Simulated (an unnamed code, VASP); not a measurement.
# InSe in two plane-wave programs, part 2 of 2

Wanted: the spread between two codes on one cell, functional and k mesh.

VASP 6.6.1 and the unnamed code.

So far: The starting structure; the unnamed code: G0W0 gap, PBE.

In doubt: GW ran without a cut-off Coulomb interaction for the vacuum, so the values of those runs are not to be relied on.

## 3. VASP: G0W0 gap, PBE

Level of this step: G0W0 on PBE; plane waves and PAW (In_d_GW, Se_GW) (VASP).

The same cell, functional and mesh now go to VASP, with its own data sets and cutoff.

Lines of VASP's logs that name or quote its potential files are left out.

The input, INCAR:

```
SYSTEM = InSe
PREC = Accurate
ENCUT = 300
ISMEAR = 0
SIGMA = 0.01
LREAL = .FALSE.
GGA = PE
NBANDS = 552
ALGO = EVGW0
NELMGW = 1
ENCUTGW = 90
NOMEGA = 48
PRECFOCK = Fast
NBANDSGW = 32
LWAVE = .FALSE.
LCHARG = .FALSE.
```

The input, POSCAR:

```
InSe
1.0
    4.0301060000      0.0000000000      0.0000000000
   -2.0150530000      3.4901741759      0.0000000000
    0.0000000000      0.0000000000     20.0000000000
In Se
2 2
Direct
    0.3333333333      0.6666666667      0.5705341042
    0.3333333333      0.6666666667      0.4294658958
    0.6666666667      0.3333333333      0.6359127243
    0.6666666667      0.3333333333      0.3640872757
```

The input, KPOINTS:

```
Automatic mesh
0
Gamma
9 9 1
0 0 0
```

The projector-augmented-wave data sets are In_d_GW and Se_GW (PBE family, release 64).

On the command line:

```
$ mpirun -np 8 vasp_std
```

Numbers of over 12 decimals in the logs are rounded to 6 here.

The log of the run:

```text
[banner, memory and clock lines left out]
running    8 mpi-ranks, on    1 nodes
 distrk:  each k-point on    8 cores,    1 groups
 distr:  one band on    1 cores,    8 groups

 POSCAR found type information on POSCAR InSe
 POSCAR found :  2 types and       4 ions
|                                                                             |
|           W    W    AA    RRRRR   N    N  II  N    N   GGGG   !!!           |
|           W    W   A  A   R    R  NN   N  II  NN   N  G    G  !!!           |
|           W    W  A    A  R    R  N N  N  II  N N  N  G       !!!           |
|           W WW W  AAAAAA  RRRRR   N  N N  II  N  N N  G  GGG   !            |
|           WW  WW  A    A  R   R   N   NN  II  N   NN  G    G                |
|           W    W  A    A  R    R  N    N  II  N    N   GGGG   !!!           |
|                                                                             |
|     For optimal performance we recommend to set                             |
|       NCORE = 2 up to number-of-cores-per-socket                            |
|     NCORE specifies how many cores store one orbital (NPAR=cpu/NCORE).      |
|     This setting can greatly improve the performance of VASP for DFT.       |
|     The default, NCORE=1 might be grossly inefficient on modern             |
|     multi-core architectures or massively parallel machines. Do your        |
|     Unfortunately you need to use the default for GW and RPA                |
|     calculations (for HF NCORE is supported but not extensively tested      |
|     yet).                                                                   |
|                                                                             |

|                                                                             |
|           W    W    AA    RRRRR   N    N  II  N    N   GGGG   !!!           |
|           W    W   A  A   R    R  NN   N  II  NN   N  G    G  !!!           |
|           W    W  A    A  R    R  N N  N  II  N N  N  G       !!!           |
|           W WW W  AAAAAA  RRRRR   N  N N  II  N  N N  G  GGG   !            |
|           WW  WW  A    A  R   R   N   NN  II  N   NN  G    G                |
|           W    W  A    A  R    R  N    N  II  N    N   GGGG   !!!           |
|                                                                             |
|     The default for ENCUTGWSOFT is different in this version of VASP.       |
|     please manually set ENCUTGWSOFT =90 in the INCAR file.                  |
|                                                                             |

 LDA part: xc-table for (Slater+PW92), standard interpolation
 found WAVECAR, reading the header
 POSCAR, INCAR and KPOINTS ok, starting setup
 FFT: planning ... GRIDC
 FFT: planning ... GRID_SOFT
 FFT: planning ... GRID
 reading WAVECAR
 the WAVECAR file was read successfully
 initial charge from wavefunction

 The Fermi energy was updated, please check that it is located mid-gap
 values below the HOMO (VB) or above the LUMO (CB) will cause erroneous energies
 E-fermi :  -1.7348

 calculate exact exchange contribution
 the WAVEDER file was read successfully
energies w=
    0.000    0.000    0.489    0.000    0.976    0.000    1.460    0.000
    1.937    0.000    2.409    0.000    2.872    0.000    3.328    0.000
    3.774    0.000    4.213    0.000    4.644    0.000    5.068    0.000
    5.486    0.000    5.899    0.000    6.308    0.000    6.714    0.000
    7.120    0.000    7.526    0.000    7.935    0.000    8.347    0.000
    8.767    0.000    9.194    0.000    9.633    0.000   10.085    0.000
   10.553    0.000   11.042    0.000   11.555    0.000   12.097    0.000
   12.673    0.000   13.290    0.000   13.955    0.000   14.679    0.000
   15.473    0.000   16.353    0.000   17.336    0.000   18.448    0.000
   19.719    0.000   21.193    0.000   22.927    0.000   25.003    0.000
   27.537    0.000   30.705    0.000   34.782    0.000   40.222    0.000
   47.840    0.000   59.248    0.000   78.156    0.000  115.416    0.000
 responsefunction array rank=     568
 LDA part: xc-table for (Slater+PW92), standard interpolation

 allocating   6 responsefunctions rank=   568
 shmem allocating  48 responsefunctions rank=   568
 response function shared by NCSHMEM nodes    1
 Doing            6  frequencies on each core in blocks of           48
NQ=   1    0.0000    0.0000    0.0000,
|.........|.........|.........|.........|.........|.........|.........|.........
 performed       2064000 updates of chi_q(r,r)
 total number of BLAS operations       5050.77 Gflops
NQ=   2    0.1111   -0.0000    0.0000,
|.........|.........|.........|.........|.........|.........|.........|.........
 performed       5612000 updates of chi_q(r,r)
 total number of BLAS operations      13236.49 Gflops
NQ=   3    0.2222    0.0000    0.0000,
|.........|.........|.........|.........|.........|.........|.........|.........
 performed       9160000 updates of chi_q(r,r)
 total number of BLAS operations      21180.14 Gflops
NQ=   4    0.3333    0.0000    0.0000,
|.........|.........|.........|.........|.........|.........|.........|.........
 performed      12708000 updates of chi_q(r,r)
 total number of BLAS operations      29704.65 Gflops
NQ=   5    0.4444    0.0000    0.0000,
|.........|.........|.........|.........|.........|.........|.........|.........
 performed      16256000 updates of chi_q(r,r)
 total number of BLAS operations      38229.17 Gflops
NQ=   6    0.1111    0.1111    0.0000,
|.........|.........|.........|.........|.........|.........|.........|.........
 performed      20122000 updates of chi_q(r,r)
 total number of BLAS operations      47082.08 Gflops
NQ=   7    0.2222    0.1111    0.0000,
|.........|.........|.........|.........|.........|.........|.........|.........
 performed      24624000 updates of chi_q(r,r)
 total number of BLAS operations      57391.09 Gflops
NQ=   8    0.3333    0.1111    0.0000,
|.........|.........|.........|.........|.........|.........|.........|.........
 performed      29126000 updates of chi_q(r,r)
 total number of BLAS operations      68167.74 Gflops
NQ=   9    0.4444    0.1111    0.0000,
|.........|.........|.........|.........|.........|.........|.........|.........
 performed      32992000 updates of chi_q(r,r)
 total number of BLAS operations      77253.83 Gflops
NQ=  10    0.2222    0.2222    0.0000,
|.........|.........|.........|.........|.........|.........|.........|.........
 performed      36858000 updates of chi_q(r,r)
 total number of BLAS operations      86712.47 Gflops
NQ=  11    0.3333    0.2222    0.0000,
|.........|.........|.........|.........|.........|.........|.........|.........
 performed      41360000 updates of chi_q(r,r)
 total number of BLAS operations      98047.82 Gflops
NQ=  12    0.3333    0.3333    0.0000,
|.........|.........|.........|.........|.........|.........|.........|.........
 performed      43813000 updates of chi_q(r,r)
 total number of BLAS operations     104092.80 Gflops
 resolving degeneracies of screened two electron integrals

 calculate QP shifts <psi_nk| G(iteration)W_0 |psi_nk>: iteration 1
 entering main loop
```

OUTCAR, selected parts (step 3):

```text
ion  position               nearest neighbor table
   1  0.333  0.667  0.571-   3 2.67   3 2.67   3 2.67   2 2.82
   2  0.333  0.667  0.429-   4 2.67   4 2.67   4 2.67   1 2.82
   3  0.667  0.333  0.636-   1 2.67   1 2.67   1 2.67
   4  0.667  0.333  0.364-   2 2.67   2 2.67   2 2.67

  LATTYP: Found a hexagonal cell.
 ALAT       =     4.0301060000
 C/A-ratio  =     4.9626486251

 Subroutine GETGRP returns: Found 12 space group operations
 (whereof 12 operations were pure point group operations)

The static configuration has the point symmetry D_3h.

 Found     12 irreducible k-points:

   k-points           NKPTS =     12   k-points in BZ     NKDIM =     81   number of bands    NBANDS=    552

   dimension x,y,z NGX =    24 NGY =   24 NGZ =  120
   dimension x,y,z NGXF=    48 NGYF=   48 NGZF=  240

   ENCUT  =  300.0 eV  22.05 Ry    4.70 a.u.   5.69  5.69 28.25*2*pi/ulx,y,z

   NELECT =      38.0000    total number of electrons

  energy-cutoff  :      300.00
  volume of cell :      281.32
      direct lattice vectors                 reciprocal lattice vectors
     4.030106000  0.000000000  0.000000000     0.248132431  0.143259326  0.000000000
    -2.015053000  3.490174176  0.000000000     0.000000000  0.286518652  0.000000000
     0.000000000  0.000000000 20.000000000     0.000000000  0.000000000  0.050000000

 k-points in reciprocal lattice and weights: Automatic mesh
   0.00000000  0.00000000  0.00000000       0.012
   0.11111111 -0.00000000  0.00000000       0.074
   0.22222222  0.00000000  0.00000000       0.074
   0.33333333  0.00000000  0.00000000       0.074
   0.44444444  0.00000000  0.00000000       0.074
   0.11111111  0.11111111  0.00000000       0.074
   0.22222222  0.11111111  0.00000000       0.148
   0.33333333  0.11111111  0.00000000       0.148
   0.44444444  0.11111111  0.00000000       0.074
   0.22222222  0.22222222  0.00000000       0.074
   0.33333333  0.22222222  0.00000000       0.148
   0.33333333  0.33333333  0.00000000       0.025

 E-fermi :  -1.7348

 QP shifts <psi_nk| G(iteration)W_0 |psi_nk>: iteration 1
 for sc-GW calculations column KS-energies equals QP-energies in previous step
 and V_xc(KS)=  KS-energies - (<T + V_ion + V_H > + <T+V_H+V_ion>^1  + <V_x>^1)
 k-point   1 :       0.0000    0.0000    0.0000
  band No.  KS-energies  QP-energies   sigma(KS)   V_xc(KS)     V^pw_x(r,r')   Z            occupation Imag(sigma)
    ...
     16      -2.9453      -3.6068     -13.0527     -12.1574     -14.4330       0.7389       2.0000       0.0904
     17      -2.8763      -3.5231     -13.1050     -12.2302     -14.4611       0.7393       2.0000       0.0882
     18      -2.8763      -3.5231     -13.1050     -12.2302     -14.4611       0.7393       2.0000       0.0882
     19      -2.6114      -3.3504     -11.6257     -10.6276     -12.6865       0.7404       2.0000       0.0889
     20      -0.9271      -0.4859      -9.6589     -10.2271      -6.9740       0.7765       0.0000       0.0257
     21       0.3093       0.7683      -8.9954      -9.5822      -5.6794       0.7822       0.0000       0.0176
     22       2.5768       3.0712      -9.1323      -9.7905      -5.1519       0.7511       0.0000      -0.0145
     23       2.5768       3.0712      -9.1323      -9.7905      -5.1519       0.7511       0.0000      -0.0145
    ...

 k-point   2 :       0.1111   -0.0000    0.0000
  band No.  KS-energies  QP-energies   sigma(KS)   V_xc(KS)     V^pw_x(r,r')   Z            occupation Imag(sigma)
    ...
     16      -3.4917      -4.1870     -12.5153     -11.5621     -14.0155       0.7294       2.0000       0.0993
     17      -3.0916      -3.7653     -12.9571     -12.0418     -14.3716       0.7360       2.0000       0.0925
     18      -3.0064      -3.6657     -13.0349     -12.1390     -14.4322       0.7359       2.0000       0.0902
     19      -2.5504      -3.2915     -11.7704     -10.7759     -12.8131       0.7452       2.0000       0.0900
     20      -0.3732       0.1198     -10.1426     -10.7851      -7.3624       0.7671       0.0000       0.0217
     21       0.9010       1.3939      -9.2905      -9.9303      -5.8628       0.7705       0.0000       0.0074
     22       1.9534       2.3861      -8.6913      -9.2585      -4.9772       0.7629       0.0000      -0.0119
     23       2.6841       3.1807      -9.1733      -9.8390      -5.1584       0.7460       0.0000      -0.0224
    ...

 k-point   3 :       0.2222    0.0000    0.0000
  band No.  KS-energies  QP-energies   sigma(KS)   V_xc(KS)     V^pw_x(r,r')   Z            occupation Imag(sigma)
    ...
     16      -4.1573      -4.9208     -12.0354     -10.9590     -13.9332       0.7094       2.0000       0.1232
     17      -3.4239      -4.1254     -12.7674     -11.8102     -14.2698       0.7329       2.0000       0.0979
     18      -3.3050      -3.9928     -12.8915     -11.9527     -14.3848       0.7325       2.0000       0.0953
     19      -2.5732      -3.3072     -11.9513     -10.9655     -12.9755       0.7446       2.0000       0.0956
     20       0.1561       0.7168     -10.3824     -11.1243      -7.2753       0.7559       0.0000       0.0237
     21       0.6123       0.9804      -8.3854      -8.8604      -4.9974       0.7749       0.0000       0.0016
     22       2.2115       2.7248      -9.3590     -10.0425      -5.5652       0.7509       0.0000      -0.0332
     23       2.4371       2.8193      -8.2078      -8.7081      -4.4954       0.7640       0.0000      -0.0437
    ...

 k-point   4 :       0.3333    0.0000    0.0000
  band No.  KS-energies  QP-energies   sigma(KS)   V_xc(KS)     V^pw_x(r,r')   Z            occupation Imag(sigma)
    ...
     16      -4.2149      -4.9734     -11.9905     -10.9126     -13.9239       0.7037       2.0000       0.1306
     17      -3.7532      -4.4762     -12.6050     -11.6117     -14.2024       0.7279       2.0000       0.1038
     18      -3.6040      -4.3140     -12.7653     -11.7904     -14.3528       0.7282       2.0000       0.1004
     19      -2.8631      -3.6093     -11.9217     -10.9204     -12.9479       0.7453       2.0000       0.1053
     20      -0.0062       0.3086      -8.3045      -8.7089      -5.1751       0.7784       0.0000      -0.0055
     21       0.0575       0.6086     -10.2088     -10.9310      -7.0294       0.7632       0.0000       0.0338
     22       1.9708       2.3309      -8.2424      -8.7137      -4.5826       0.7642       0.0000      -0.0404
     23       2.2835       2.7122      -8.7975      -9.3631      -5.0555       0.7581       0.0000      -0.0336
    ...

[... 4 further parts left out ...]
```

## 4. Differences

Known differences besides the PAW data sets themselves: the two programs' PAW sets differ in cores and partial waves, which matters most in GW; the data sets hold 58 valence electrons in the unnamed code (default PAW (the set named soft_2) files) and 38 in VASP; the cutoff is 420 eV in the unnamed code and 300 eV in VASP; VASP leaves aspherical gradient terms in its spheres out (LASPH is not set), the unnamed code keeps them; the unnamed code integrates over frequency by contour deformation, VASP on a grid of NOMEGA points. Total energies have different zeros and are not compared.

Both answers:

```tsv
quantity	unnamed code	VASP	difference
G0W0 gap on the mesh (eV)	2.79	2.79	0.00
PBE gap under it (eV)	1.64	1.62	+0.02
```

## 5. Outcome

* difference in G0W0 gap on the mesh (G0W0 gap, PBE): -0.0046 eV

**Reading.** The difference in G0W0 gap on the mesh is -0.0046 eV (G0W0 gap, PBE), within the 0.15 eV picked in this series as the mark of a large difference. Differences of this kind measure data sets and numerical settings, not the functional's error against experiment.

[Lines on the potential files, build, host, timing and source positions are cut from VASP's logs without a mark.]

[Logs are printed without paths, hosts, clocks, repeated set-up lines and the standing remarks that a program may print on its own settings, such as how far it seeks lower states.]

[Hosts, paths, dates, database ids (printed as entryN), source tags and the programs' standing remarks are cut or masked in the printed files.]
